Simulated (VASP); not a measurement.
# LaMg2 (Fd-3m) in VASP: notebook

LaMg2 is run at these levels: PBEsol; tasks: single point, relaxation of cell and atoms.

Program: VASP 6.6.1. These are calculated values, not measurements. Logs are shortened: lines on timing, memory, paths and dates and some standing lists are left out, and cuts for length are marked.

**1. The cell of the first run**

Symmetry: Fd-3m, No. 227, cubic system. Conventional cell: a = 8.816 Å, b = 8.816 Å, c = 8.816 Å, α = 90.00°, β = 90.00°, γ = 90.00°. La (site symmetry -43m) has 12 Mg at 3.65 Å and 4 La at 3.82 Å within 4.8 Å. Within 4.1 Å of Mg (site symmetry -3m) lie 6 Mg at 3.12 Å and 6 La at 3.65 Å.

**2. Single point, PBEsol**

Input file INCAR:

```
PREC = Accurate ; ENCUT = 600
EDIFF = 1E-6 ; ISMEAR = 0
SIGMA = 0.1 ; LREAL = F
LASPH = T ; NELM = 200
ALGO = Normal ; ISIF = 2
LWAVE = F ; LCHARG = F
GGA = PS ; NBANDS = 24
GGA_COMPAT = F ; LMAXMIX = 6
```

Input file KPOINTS:

```
Automatic mesh
0
Gamma
  4 4 4
```

Input file POSCAR:

```
LaMg2
1.0
    0.0000000000      4.4080958000      4.4080958000
    4.4080958000      0.0000000000      4.4080958000
    4.4080958000      4.4080958000      0.0000000000
La Mg
2 4
Direct
    0.7500000000      0.7500000000      0.7500000000
    0.5000000000      0.5000000000      0.5000000000
    0.1250000000      0.1250000000      0.1250000000
    0.6250000000      0.1250000000      0.1250000000
    0.1250000000      0.6250000000      0.1250000000
    0.1250000000      0.1250000000      0.6250000000
```

Potentials or basis: VASP PAW PBE potentials, release 64 (La, Mg).

The run is started by

```bash
$ cat potpaw_PBE.64/La/POTCAR potpaw_PBE.64/Mg/POTCAR > POTCAR
$ mpirun -np 1 vasp_std > vasp.out
```

OUTCAR:

```text
PREC = Accurate
   ENCUT = 600
   EDIFF = 1E-6
   ISMEAR = 0
   LREAL = F
   LASPH = T
   NELM = 200
   ISIF = 2
   GGA = PS

 ion  position               nearest neighbor table
   1  0.750  0.750  0.750-   4 3.65   5 3.65   4 3.65   6 3.65   5 3.65   6 3.65   3 3.65   6 3.65
                             3 3.65   3 3.65   4 3.65   5 3.65
   2  0.500  0.500  0.500-   5 3.65   6 3.65   4 3.65   6 3.65   4 3.65   5 3.65   3 3.65   3 3.65
                             3 3.65   4 3.65   5 3.65   6 3.65
   3  0.125  0.125  0.125-   4 3.12   5 3.12   6 3.12   6 3.12   5 3.12   4 3.12   2 3.65   1 3.65
                             2 3.65   1 3.65   2 3.65   1 3.65
   4  0.625  0.125  0.125-   3 3.12   6 3.12   5 3.12   3 3.12   5 3.12   6 3.12   1 3.65   2 3.65
                             1 3.65   2 3.65   1 3.65   2 3.65
   5  0.125  0.625  0.125-   3 3.12   6 3.12   3 3.12   4 3.12   6 3.12   4 3.12   2 3.65   1 3.65
                             2 3.65   1 3.65   1 3.65   2 3.65
   6  0.125  0.125  0.625-   3 3.12   3 3.12   4 3.12   5 3.12   5 3.12   4 3.12   2 3.65   1 3.65
                             2 3.65   1 3.65   1 3.65   2 3.65

  LATTYP: Found a face centered cubic cell.
 ALAT       =     8.8161916000

  Lattice vectors:

 A1 = (   0.0000000000,   4.4080958000,   4.4080958000)
 A2 = (   4.4080958000,   0.0000000000,   4.4080958000)
 A3 = (   4.4080958000,   4.4080958000,   0.0000000000)

Analysis of symmetry for initial positions (statically):
=====================================================================
 Subroutine PRICEL returns:
 Original cell was already a primitive cell.

 Routine SETGRP: Setting up the symmetry group for a
 face centered cubic supercell.

 Subroutine GETGRP returns: Found 48 space group operations
 (whereof 24 operations were pure point group operations)
 out of a pool of 48 trial point group operations.

The static configuration has the point symmetry T_d .
 The point group associated with its full space group is O_h .

Analysis of symmetry for dynamics (positions and initial velocities):
=====================================================================
 Subroutine PRICEL returns:
 Original cell was already a primitive cell.

 Routine SETGRP: Setting up the symmetry group for a
 face centered cubic supercell.

 Subroutine GETGRP returns: Found 48 space group operations
 (whereof 24 operations were pure point group operations)
 out of a pool of 48 trial point group operations.

The dynamic configuration has the point symmetry T_d .
[... 94 lines left out ...]
   NSW    =      0    number of steps for IOM
   IBRION =     -1    ionic relax: 0-MD 1-quasi-New 2-CG
   NFREE  =      0    steps in history (QN), initial steepest desc. (CG)
   ISIF   =      2    stress and relaxation
   ISYM   =      2    0-nonsym 1-usesym 2-fastsym
   POTIM  = 0.5000    time-step for ionic-motion
   TEBEG  =    0.0;   TEEND  =   0.0 temperature during run
   PSTRESS=    0.0 pullay stress
   NELECT =      30.0000    total number of electrons
   NUPDOWN=      -1.0000    fix difference up-down
   EMIN   =  10.00;   EMAX   =-10.00  energy-range for DOS
   EFERMI =   0.00;   METHOD = LEGACY
   ISMEAR =     0;   SIGMA  =   0.10  broadening in eV -4-tet -1-fermi 0-gaus
   EFERMI_NEDOS =   21; number of points for ismear=-14 and -15
   IALGO  =     38    algorithm
   IMIX   =      4    mixing-type and parameters
     AMIX     =   0.40;   BMIX     =  1.00
     AMIX_MAG =   1.60;   BMIX_MAG =  1.00
  volume/ion in A,a.u.               =      28.55       192.68
  Fermi-wavevector in a.u.,A,eV,Ry     =   0.915913  1.730825 11.413882  0.838897
  Thomas-Fermi vector in A             =   2.040709
   LORBIT       =      0    0 simple, 1 ext, 2 COOP (PROOUT), +10 PAW based schemes
   GGA     = PS    functional components
   LHFCALC =     F    Hartree Fock is set to
   AEXX    =    0.0000 exact exchange contribution
   IVDW    =     0    specifies the selected vdW correction
   LEPSILON=     F    determine dielectric tensor
   LRPA    =     F    only Hartree local field effects (RPA)
 non-spin polarized calculation
 Gauss-broadening in eV      SIGMA  =   0.10
  energy-cutoff  :      600.00
  volume of cell :      171.31
 maximum number of plane-waves:      5769
 NGX is ok and might be reduce to    50
   NGX = 25   NGY = 25   NGZ = 25

 number of electron      30.0000000 magnetization

 Free energy of the ion-electron system (eV)
  ---------------------------------------------------
  ext. energy  EPLUGINS =         0.00000000
  ---------------------------------------------------
  free energy    TOTEN  =       -18.13614105 eV

  energy without entropy =      -18.09181219  energy(sigma->0) =      -18.11397662

 E-fermi :   4.5362     XC(G=0):  -8.9434

 val. band max:        4.4577737729   @ k =  -0.2500   0.2500   0.0000
 cond. band min:       4.5400939950   @ k =   0.2500   0.2500   0.0000
 fundamental gap:      0.0823202221
 Fermi energy:         4.5361851505

 k-point     1 :       0.0000    0.0000    0.0000
  band No.  band energies     occupation
      1     -28.4468      2.00000
      2     -28.3434      2.00000
      3     -12.2326      2.00000
      4     -12.2326      2.00000
      5     -12.2326      2.00000
      6     -11.9193      2.00000
[... 205 lines left out ...]
     23       6.2216      0.00000
     24       6.2449      0.00000

------------------------ aborting loop because EDIFF is reached ----------------------------------------

  FORCE on cell =-STRESS in cart. coord.  units (eV):
  Direction    XX          YY          ZZ          XY          YZ          ZX
  --------------------------------------------------------------------------------------
  -------------------------------------------------------------------------------------
  Total       -1.7267055     -1.7267055     -1.7267055     -0.0000000     -0.0000000     -0.0000000
  in kB      -16.1490055    -16.1490055    -16.1490055     -0.0000000     -0.0000000     -0.0000000
  external PRESSURE =     -16.1490055 kB  Pullay stress =       0.0000000 kB

 VOLUME and BASIS-vectors are now :
 -----------------------------------------------------------------------------
  energy-cutoff  :      600.00
  volume of cell :      171.31
      direct lattice vectors                 reciprocal lattice vectors
     0.000000000  4.408095800  4.408095800    -0.113427662  0.113427662  0.113427662
     4.408095800  0.000000000  4.408095800     0.113427662 -0.113427662  0.113427662
     4.408095800  4.408095800  0.000000000     0.113427662  0.113427662 -0.113427662

 POSITION                                       TOTAL-FORCE (eV/Angst)
 -----------------------------------------------------------------------------------
      6.61214      6.61214      6.61214         0.000000      0.000000     -0.000000
      4.40810      4.40810      4.40810        -0.000000     -0.000000      0.000000
      1.10202      1.10202      1.10202        -0.000000     -0.000000     -0.000000
      1.10202      3.30607      3.30607        -0.000000     -0.000000     -0.000000
      3.30607      1.10202      3.30607        -0.000000     -0.000000     -0.000000
      3.30607      3.30607      1.10202        -0.000000     -0.000000     -0.000000
 -----------------------------------------------------------------------------------
    total drift:                               -0.000000     -0.000000     -0.000000

  FREE ENERGIE OF THE ION-ELECTRON SYSTEM (eV)
  ---------------------------------------------------
  free  energy   TOTEN  =       -18.1361410515 eV

  energy  without entropy=      -18.0918121890  energy(sigma->0) =      -18.11397662
```

stdout:

```text
POSCAR found type information on POSCAR LaMg
 POSCAR found :  2 types and       6 ions
 scaLAPACK will be used
 -----------------------------------------------------------------------------
|                                                                             |
|                                                                             |
|     You enforced a specific xc type in the INCAR file but a different       |
|     I HOPE YOU KNOW WHAT YOU ARE DOING!                                     |
|                                                                             |
 -----------------------------------------------------------------------------

 LDA part: xc-table for (Slater+PW92), standard interpolation
 POSCAR, INCAR and KPOINTS ok, starting setup
 FFT: planning ... GRIDC
 FFT: planning ... GRID_SOFT
 FFT: planning ... GRID
 WAVECAR not read
 entering main loop
```

It took 76 s on 1 thread of Intel Xeon 8259CL, shared host; peak memory 0.37 GiB.

Results:

| Item | Value |
| --- | --- |
| Free energy | -18.1361 eV |
| Pressure | -1.6 GPa |
| Band gap on the k mesh | zero (bands 15 and 16 overlap by 1.00 eV) |

Caveat: the PAW data sets were made with another functional, which shifts forces and pressure a little; spin-orbit coupling is left out, which moves the levels of the heavy elements.

[end of part 1 of 2]

The gap in the log of VASP goes by the Fermi energy; the results here count the filled bands.